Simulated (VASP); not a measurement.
Input of a VASP 6.6.1 run:

INCAR

```
SYSTEM = RuRh
PREC = Accurate
ENCUT = 520
EDIFF = 1E-6
ISMEAR = 1
SIGMA = 0.1
LREAL = .FALSE.
LASPH = .TRUE.
NELM = 120
ALGO = Normal
ISIF = 2
LWAVE = .FALSE.
LCHARG = .FALSE.
LDIPOL = .TRUE.
IDIPOL = 3
DIPOL = 0.5 0.5 0.499
GGA = CA
IBRION = 2
NSW = 90
EDIFFG = -0.02
KPAR = 2
```

KPOINTS

```
Automatic mesh
0
G
  14 14 1
  0 0 0
```

The input POSCAR:

```
RuRh
1.0
    2.6764199300      0.0000000000      0.0000000000
   -1.3382099600      2.3178476100      0.0000000000
    0.0000000000      0.0000000000     27.5997616100
Ru Rh
4 4
Selective dynamics
Direct
    0.3333330000      0.6666670000      0.2173931800  F F F
    0.6666670000      0.3333330000      0.2939979100  T T T
    0.3333330000      0.6666670000      0.3706026400  T T T
    0.6666670000      0.3333330000      0.4472073700  T T T
    0.6666670000      0.3333330000      0.5486575200  T T T
    0.3333340000      0.6666660000      0.6266394200  T T T
    0.0000000000      1.0000000000      0.7046249200  T T T
    0.6666670000      0.3333330000      0.7826068200  T T T
```

Potentials or basis: VASP PAW LDA potentials, release 64 (Ru_pv, Rh_pv).

Launch:

```bash
$ cat potpaw_LDA.64/Ru_pv/POTCAR potpaw_LDA.64/Rh_pv/POTCAR > POTCAR
$ mpirun -np 2 vasp_std > vasp.out
```

Problem. Predict the energy gained by relaxing.

Solution. 47.1 meV/atom.

Problem. Estimate the band gap on the k mesh.

Solution. None (metal or under the smearing width).

Final structure:
```yaml
crystal:
  lattice:
    - [2.67642, 0.00000, 0.00000]
    - [-1.33821, 2.31785, 0.00000]
    - [0.00000, 0.00000, 27.59976]
  atoms:
    - { symbol: Ru, position: [0.33333, 0.66667, 0.21739] }
    - { symbol: Ru, position: [0.66667, 0.33333, 0.29190] }
    - { symbol: Ru, position: [0.33333, 0.66667, 0.36819] }
    - { symbol: Ru, position: [0.66667, 0.33333, 0.44379] }
    - { symbol: Rh, position: [0.66667, 0.33333, 0.53188] }
    - { symbol: Rh, position: [0.33333, 0.66667, 0.61013] }
    - { symbol: Rh, position: [0.00000, 0.00000, 0.68833] }
    - { symbol: Rh, position: [0.66667, 0.33333, 0.76473] }
```

The LDA relaxation behind this (8 atoms in its input) took 59 min (wall time) on 2 MPI ranks of Intel Xeon 6975P-C (Granite Rapids). The host was shared with other jobs.
